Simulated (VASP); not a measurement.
# BaAg2As2: Fe into a neighbouring Ag vacancy, part 2 of 4

How hard is this move in BaAg2As2: Fe into a neighbouring Ag vacancy? Both ends are relaxed first, then a band of images between them. The start is a cell from a database of measured crystal structures.

VASP 6.6.1, plane waves and PAW; the level of theory is named at each step.

So far. Step 2 (Relax the host): The run ended after 10 ionic steps, 0.070 eV below its first step, once forces and stress met EDIFFG = -0.02.

### Step 3. Relax the start

This step: PBE, no spin polarisation; plane waves and PAW (Ba_sv, Ag, Fe, As) (VASP 6.6.1).

System of this step: Ba4FeAg6As8. The cell holds 19 atoms: 4 Ba, 6 Ag, 1 Fe and 8 As. Its edges and angles: a = 11.471 Å, b = 6.468 Å, c = 13.169 Å, α = 90.0°, β = 150.6°, γ = 90.0°. It derives from BaAg2As2. Nearest the centre at fractional (0.500, 0.500, 0.250): Fe11 at 1.66 Å, As19 at 2.24 Å, As14 at 2.25 Å, Ba4 at 3.28 Å, Ba3 at 3.30 Å, Ag7 at 3.60 Å, Ag10 at 3.62 Å, As13 at 3.90 Å.

A path needs two true minima; the start is relaxed with symmetry off.

The input, INCAR:

```
SYSTEM = Ba4FeAg6As8
PREC = Normal
ENCUT = 280
EDIFF = 1E-05
NELM = 120
ISMEAR = 1
SIGMA = 0.15
LREAL = Auto
ALGO = Fast
GGA = PE
NBANDS = 96
LASPH = .TRUE.
LORBIT = 11
LWAVE = .FALSE.
LCHARG = .FALSE.
KPAR = 3
IBRION = 2
NSW = 60
ISIF = 2
EDIFFG = -0.05
POTIM = 0.4
MAXMIX = 40
ISYM = 0
```

The input, POSCAR:

```
Ba4FeAg6As8
1.0
    0.0000000000      0.0000000000     11.4708844566
    4.5738093238     -4.5738093238      0.0000000000
    4.5738093238      4.5738093238    -11.4708844566
Ba Ag Fe As
4 6 1 8
Direct
    0.0031280579     -0.0010407822      0.0025519261
   -0.0000914635     -0.0048286077      0.4991302625
    0.5007322086      0.4975554920      0.0000965604
    0.5016584398      0.5005809386      0.5007052212
    0.4971930686      0.2487460253      0.7480336652
    0.0008862297      0.7512224473      0.2513961411
   -0.0022576534      0.7488527807      0.7477281504
    0.5039819924      0.7465681413      0.7522267236
   -0.0103623694      0.2482024847      0.2399423535
   -0.0000770495      0.2486098384      0.7495440400
    0.5015407104      0.7570616401      0.2521990816
    0.6235453387      0.0030523105      0.0058801634
    0.6120739854      0.0024794842      0.4952729084
    0.1128727675      0.5029217793     -0.0024450909
    0.1141146746      0.5019080549      0.4977769180
    0.3828947279      0.0001309560      0.0002865648
    0.3872968795     -0.0006502652      0.5032465608
    0.8824273315      0.4966113968     -0.0001892907
    0.8846641680      0.5042654774      0.4995788482
```

The input, KPOINTS:

```
Automatic mesh
0
Gamma
3 3 3
0 0 0
```

The projector-augmented-wave data sets are Ba_sv, Ag, Fe and As (PBE family, release 64).

The run is started by

```console
mpirun -np 3 vasp_std
```

The log of the run:

```text
[banner, memory and clock lines left out]
running    3 mpi-ranks, on    1 nodes
 distrk:  each k-point on    1 cores,    3 groups
 distr:  one band on    1 cores,    1 groups

 POSCAR found type information on POSCAR BaAgFeAs
 POSCAR found :  4 types and      19 ions
 LDA part: xc-table for (Slater+PW92), standard interpolation
 POSCAR, INCAR and KPOINTS ok, starting setup
 FFT: planning ... GRIDC
 FFT: planning ... GRID_SOFT
 FFT: planning ... GRID
 WAVECAR not read
 entering main loop
       N       E                     dE             d eps       ncg     rms          rms(c)
DAV:   1     0.723542142819E+03    0.72354E+03   -0.47442E+04  2688   0.884E+02
DAV:   2    -0.184001014536E+02   -0.74194E+03   -0.71021E+03  2896   0.229E+02
DAV:   3    -0.815040449894E+02   -0.63104E+02   -0.60983E+02  3392   0.646E+01
DAV:   4    -0.848190896985E+02   -0.33150E+01   -0.32947E+01  4040   0.166E+01
DAV:   5    -0.849438770994E+02   -0.12479E+00   -0.12462E+00  3768   0.242E+00    0.359E+01
RMM:   6    -0.183704138588E+03   -0.98760E+02   -0.47323E+02  3606   0.538E+01    0.165E+02
RMM:   7    -0.150560700923E+03    0.33143E+02   -0.46861E+01  2756   0.151E+01    0.835E+01
RMM:   8    -0.862990361555E+02    0.64262E+02   -0.65105E+01  2966   0.235E+01    0.279E+01
RMM:   9    -0.824220323182E+02    0.38770E+01   -0.12178E+01  3033   0.677E+00    0.388E+01
RMM:  10    -0.838000776662E+02   -0.13780E+01   -0.10834E+01  2743   0.118E+01    0.239E+01
RMM:  11    -0.772534494165E+02    0.65466E+01   -0.42454E+00  2997   0.500E+00    0.934E+00
RMM:  12    -0.779130631544E+02   -0.65961E+00   -0.85580E-01  3198   0.296E+00    0.125E+01
RMM:  13    -0.772153989688E+02    0.69766E+00   -0.32336E-01  3449   0.103E+00    0.566E+00
RMM:  14    -0.771240610624E+02    0.91338E-01   -0.17772E-01  3606   0.600E-01    0.307E+00
RMM:  15    -0.771285715915E+02   -0.45105E-02   -0.41630E-02  4159   0.410E-01    0.351E+00
RMM:  16    -0.771121389081E+02    0.16433E-01   -0.19770E-02  3586   0.364E-01    0.195E+00
RMM:  17    -0.771114772634E+02    0.66164E-03   -0.50312E-03  3973   0.179E-01    0.143E+00
RMM:  18    -0.771130589992E+02   -0.15817E-02   -0.23666E-03  4206   0.115E-01    0.110E+00
RMM:  19    -0.771125312864E+02    0.52771E-03   -0.15475E-03  4032   0.928E-02    0.660E-01
RMM:  20    -0.771133777121E+02   -0.84643E-03   -0.73482E-04  4011   0.661E-02    0.536E-01
RMM:  21    -0.771134893897E+02   -0.11168E-03   -0.47927E-04  3573   0.479E-02    0.461E-01
RMM:  22    -0.771135500988E+02   -0.60709E-04   -0.21605E-04  3437   0.314E-02    0.314E-01
RMM:  23    -0.771136055622E+02   -0.55463E-04   -0.19670E-04  3315   0.268E-02    0.195E-01
RMM:  24    -0.771136231152E+02   -0.17553E-04   -0.85146E-05  2681   0.187E-02    0.137E-01
RMM:  25    -0.771136239613E+02   -0.84611E-06   -0.52708E-05  2089   0.115E-02
   1 F= -.77113624E+02 E0= -.77104975E+02  d E =-.771136E+02
 curvature:   0.00 expect dE= 0.000E+00 dE for cont linesearch  0.000E+00
 trial: gam= 0.00000 g(F)=  0.260E+00 g(S)=  0.000E+00 ort = 0.000E+00 (trialstep = 0.100E+01)
 search vector abs. value=  0.260E+00
 bond charge predicted
       N       E                     dE             d eps       ncg     rms          rms(c)
DAV:   1    -0.773411042480E+02   -0.22748E+00   -0.56361E+00  2912   0.575E+00    0.806E-01
RMM:   2    -0.774073151067E+02   -0.66211E-01   -0.24994E-01  2728   0.159E+00    0.452E+00
RMM:   3    -0.773619857935E+02    0.45329E-01   -0.60507E-02  3172   0.851E-01    0.153E+00
RMM:   4    -0.773669732048E+02   -0.49874E-02   -0.18126E-02  3752   0.303E-01    0.135E+00
RMM:   5    -0.773631147104E+02    0.38585E-02   -0.50690E-03  3897   0.170E-01    0.762E-01
RMM:   6    -0.773621678755E+02    0.94683E-03   -0.22121E-03  3765   0.116E-01    0.296E-01
RMM:   7    -0.773622859495E+02   -0.11807E-03   -0.56475E-04  3725   0.477E-02    0.298E-01
RMM:   8    -0.773620702574E+02    0.21569E-03   -0.31110E-04  3061   0.399E-02    0.492E-02
RMM:   9    -0.773621016236E+02   -0.31366E-04   -0.12403E-04  2706   0.243E-02    0.595E-02
RMM:  10    -0.773620954698E+02    0.61537E-05   -0.59951E-05  2304   0.158E-02
   2 F= -.77362095E+02 E0= -.77354738E+02  d E =-.248472E+00
[...]
WARNING in EDDRMM: call to ZHEGV failed, returncode =   8  4     71
[... from here on, the cycles between the ionic steps are left out ...]
   3 F= -.77958269E+02 E0= -.77955634E+02  d E =-.844645E+00
   4 F= -.78044409E+02 E0= -.78046614E+02  d E =-.930785E+00
   5 F= -.78242519E+02 E0= -.78243211E+02  d E =-.112890E+01
   6 F= -.78262217E+02 E0= -.78263630E+02  d E =-.114859E+01
   7 F= -.78363225E+02 E0= -.78365052E+02  d E =-.101009E+00
   8 F= -.78381853E+02 E0= -.78383301E+02  d E =-.119637E+00
   9 F= -.78382256E+02 E0= -.78383768E+02  d E =-.120039E+00
  10 F= -.78405751E+02 E0= -.78406633E+02  d E =-.234957E-01
  11 F= -.78408963E+02 E0= -.78409502E+02  d E =-.267076E-01
  12 F= -.78409019E+02 E0= -.78409588E+02  d E =-.267632E-01
  13 F= -.78411910E+02 E0= -.78412288E+02  d E =-.289152E-02
  14 F= -.78413075E+02 E0= -.78413260E+02  d E =-.405586E-02
 curvature:  -3.39 expect dE=-0.151E-02 dE for cont linesearch -0.119E-04
 trial: gam= 0.26864 g(F)=  0.447E-03 g(S)=  0.000E+00 ort = 0.718E-04 (trialstep = 0.354E+01)
 search vector abs. value=  0.591E-03
 bond charge predicted
       N       E                     dE             d eps       ncg     rms          rms(c)
DAV:   1    -0.784131234778E+02   -0.55981E-04   -0.42902E-01  2832   0.166E+00    0.139E-01
RMM:   2    -0.784137825633E+02   -0.65909E-03   -0.83035E-03  2733   0.295E-01    0.858E-02
RMM:   3    -0.784138959960E+02   -0.11343E-03   -0.17614E-03  3511   0.126E-01    0.505E-02
RMM:   4    -0.784139237355E+02   -0.27740E-04   -0.33711E-04  3458   0.492E-02    0.340E-02
RMM:   5    -0.784139272679E+02   -0.35324E-05   -0.91177E-05  2860   0.212E-02
  15 F= -.78413927E+02 E0= -.78414089E+02  d E =-.852614E-03
 trial-energy change:   -0.000853  1 .order   -0.000936   -0.001652   -0.000220
 step:   4.5333(harm=  4.0904)  dis= 0.00831  next Energy=   -78.413956 (dE=-0.882E-03)
 reached required accuracy - stopping structural energy minimisation
```

Elapsed: 16 min, on 3 MPI ranks of Intel Xeon Platinum 8488C (Sapphire Rapids), shared host; peak memory 1.2 GiB.

OUTCAR, selected parts (step 3):

```text
 Found     14 irreducible k-points:

   k-points           NKPTS =     14   k-points in BZ     NKDIM =     14   number of bands    NBANDS=     96

   dimension x,y,z NGX =    48 NGY =   28 NGZ =   54
   dimension x,y,z NGXF=    96 NGYF=   56 NGZF=  108

   ENCUT  =  280.0 eV  20.58 Ry    4.54 a.u.  15.65  8.83 17.97*2*pi/ulx,y,z

   NELECT =     154.0000    total number of electrons

 E-fermi :   4.4763

 k-point     1 :       0.0000    0.0000    0.0000
  band No.  band energies     occupation
    ...
     73       3.0914      2.00000
     74       3.9328      2.00000
     75       3.9970      2.00006
     76       4.2654      2.06309
     77       4.4464      1.32952
     78       4.5265      0.46653
     79       4.5788      0.09181
     80       4.7731     -0.01710
     81       5.1372     -0.00000
     82       5.1427     -0.00000
    ...

 k-point     2 :       0.3333    0.0000    0.0000
  band No.  band energies     occupation
    ...
     73       3.5965      2.00000
     74       3.7626      2.00000
     75       3.8725      2.00000
     76       4.1178      2.00373
     77       4.2420      2.04969
     78       4.5636      0.17625
     79       4.8416     -0.00307
     80       4.8725     -0.00120
     81       4.9497     -0.00008
     82       5.5146     -0.00000
    ...

  Total       -6.6018812     -6.6459075     -8.7632505     -0.1901398     -0.0023631     -0.0305289
  in kB      -22.0391719    -22.1861457    -29.2545079     -0.6347469     -0.0078887     -0.1019150
  external PRESSURE =     -24.4932752 kB  Pullay stress =       0.0000000 kB

  energy-cutoff  :      280.00
  volume of cell :      479.94
      direct lattice vectors                 reciprocal lattice vectors
     0.000000000  0.000000000 11.470884457     0.109318068  0.109318068  0.087177236
     4.573809324 -4.573809324  0.000000000     0.109318068 -0.109318068  0.000000000
     4.573809324  4.573809324-11.470884457     0.109318068  0.109318068  0.000000000

 POSITION                                       TOTAL-FORCE (eV/Angst)
 -----------------------------------------------------------------------------------
      4.58104      4.53759      0.01315        -0.009134      0.007179     -0.004867
      2.31428      2.28036     -5.74194         0.003308      0.006388      0.002817
      6.82668      2.29201     -5.74374         0.006436     -0.013614      0.002240
      4.56902      0.02890      0.01222         0.008160     -0.000232     -0.010302
      4.57005      2.29068     -2.86967         0.000978     -0.006038      0.003953
      4.57206     -2.29108      8.60866         0.001367      0.003764     -0.001514
      6.85962     -0.00423      2.86943        -0.003426      0.003754      0.001272
      6.85705      0.00335     -2.86547         0.001606     -0.004692     -0.001200
      2.28024     -0.00163      8.60624         0.007218      0.000904     -0.000323
      4.57451      2.28186      2.86951         0.000014     -0.000663      0.002041
      4.57543     -2.28966      2.86728         0.000172     -0.002163      0.012991
      9.12791      0.01527     -4.49197         0.000673     -0.009808      0.008297
      6.57747     -2.37916      1.62079         0.001967      0.004933     -0.004856
      2.57356     -2.20583      1.61198        -0.007560      0.005459      0.007821
      4.58811     -0.01687     -4.48466        -0.006636      0.007596     -0.001331
      4.65955     -4.29325      4.12003        -0.005981      0.000884     -0.004283
      6.84636     -2.27072     -1.24487         0.007897     -0.006113     -0.000603
      6.87680      2.26714     -1.23839        -0.008328      0.004733     -0.003832
      4.48524     -0.28723      4.12199         0.001270     -0.002273     -0.008322
 -----------------------------------------------------------------------------------
    total drift:                               -0.001202      0.002385      0.010453

  FREE ENERGIE OF THE ION-ELECTRON SYSTEM (eV)
  ---------------------------------------------------
  free  energy   TOTEN  =       -78.4139272679 eV

  energy  without entropy=      -78.4144114241  energy(sigma->0) =      -78.41408865

 total charge
# of ion       s       p       d       tot
------------------------------------------
    1        2.006   5.599   0.308   7.912
    2        2.006   5.599   0.307   7.912
    3        2.006   5.599   0.307   7.912
    4        2.006   5.599   0.308   7.912
    5        0.381   0.251   9.166   9.797
    6        0.375   0.273   9.157   9.806
    7        0.407   0.323   9.123   9.852
    8        0.383   0.267   9.156   9.806
    9        0.380   0.257   9.156   9.793
   10        0.397   0.221   9.163   9.781
   11        0.412   0.404   6.400   7.215
   12        1.248   1.419   0.024   2.691
   13        1.255   1.408   0.034   2.696
   14        1.254   1.408   0.034   2.696
   15        1.248   1.419   0.024   2.691
   16        1.254   1.408   0.034   2.696
   17        1.248   1.419   0.024   2.691
   18        1.248   1.419   0.024   2.691
   19        1.254   1.408   0.033   2.695
--------------------------------------------------
tot         20.767  35.699  62.781 119.246

[... 1 part as in an earlier step ...]

[... 7 further parts left out ...]
```

This run has no spin polarisation, so a moment on Fe, if there is one, isn't seen.

Step by step:

```
step  energy less that of the first step (eV)  largest force (eV/Å)
   1                                   0.0000                1.2821
   2                                  -0.2485                1.1823
   3                                  -0.8446                0.8295
   4                                  -0.9308                1.4108
   5                                  -1.1289                0.4730
   6                                  -1.1486                0.5137
   7                                  -1.2496                0.2835
   8                                  -1.2682                0.3351
   9                                  -1.2686                0.3086
  10                                  -1.2921                0.1065
  11                                  -1.2953                0.0962
  12                                  -1.2954                0.0882
  13                                  -1.2983                0.0538
  14                                  -1.2995                0.0623
  15                                  -1.3003                0.0152
```

The atoms that moved most (Å):

```
atom      dx      dy      dz  length
As14   0.284   0.106   0.289   0.419
As19  -0.106  -0.266  -0.295   0.411
As16   0.084   0.280  -0.269   0.397
As13  -0.273  -0.059   0.281   0.396
As12  -0.061   0.002  -0.106   0.122
As18   0.032  -0.034   0.108   0.118
As17  -0.026  -0.002   0.085   0.089
As15   0.016   0.002  -0.084   0.085
```

Final coordinates:

```cif
data_structure
_symmetry_space_group_name_H-M 'P 1'
_symmetry_Int_Tables_number 1
_cell_length_a 11.4709
_cell_length_b 6.4683
_cell_length_c 13.1689
_cell_angle_alpha 90.000
_cell_angle_beta 150.582
_cell_angle_gamma 90.000
_cell_volume 479.94
loop_
_atom_site_label
_atom_site_type_symbol
_atom_site_fract_x
_atom_site_fract_y
_atom_site_fract_z
_atom_site_occupancy
Ba1 Ba 0.99798 0.00475 0.99683 1
Ba2 Ba 0.00171 0.00371 0.50228 1
Ba3 Ba 0.49611 0.49572 0.99684 1
Ba4 Ba 0.50370 0.49632 0.50264 1
Ag5 Ag 0.49983 0.24918 0.75000 1
Ag6 Ag 0.99983 0.75026 0.24935 1
Ag7 Ag 0.99957 0.75034 0.74942 1
Ag8 Ag 0.50016 0.74923 0.74997 1
Ag9 Ag 0.99936 0.24945 0.24909 1
Ag10 Ag 0.99968 0.25063 0.74953 1
Fe11 Fe 0.49984 0.75048 0.24988 1
As12 As 0.60792 0.99618 0.99952 1
As13 As 0.60025 0.97912 0.45895 1
As14 As 0.18073 0.52247 0.04020 1
As15 As 0.10876 0.50341 0.49972 1
As16 As 0.39922 0.97870 0.04004 1
As17 As 0.39168 0.99666 0.50020 1
As18 As 0.89164 0.50392 0.99960 1
As19 As 0.81826 0.52172 0.45892 1
```

This step gave:

| Quantity | Value |
| --- | --- |
| electronic cycles | 144 |
| electrons | 154 |
| free energy (TOTEN) | -78.4139 eV |
| energy at zero smearing | -78.4141 eV |
| Fermi energy | 4.476 eV |

The run ended after 15 ionic steps, 1.300 eV below its first step, once the forces on the free atoms met EDIFFG = -0.05.

(Continued in part 3 of 4.)

[Lines on the potential files, build, host, timing and source positions are cut from VASP's logs without a mark.]

[Logs are printed without paths, hosts, clocks, repeated set-up lines and the standing remarks that a program may print on its own settings, such as how far it seeks lower states.]

[Hosts, paths, dates, database ids (printed as entryN), source tags and the programs' standing remarks are cut or masked in the printed files.]

[Runs that stopped without an error message from VASP are left out.]
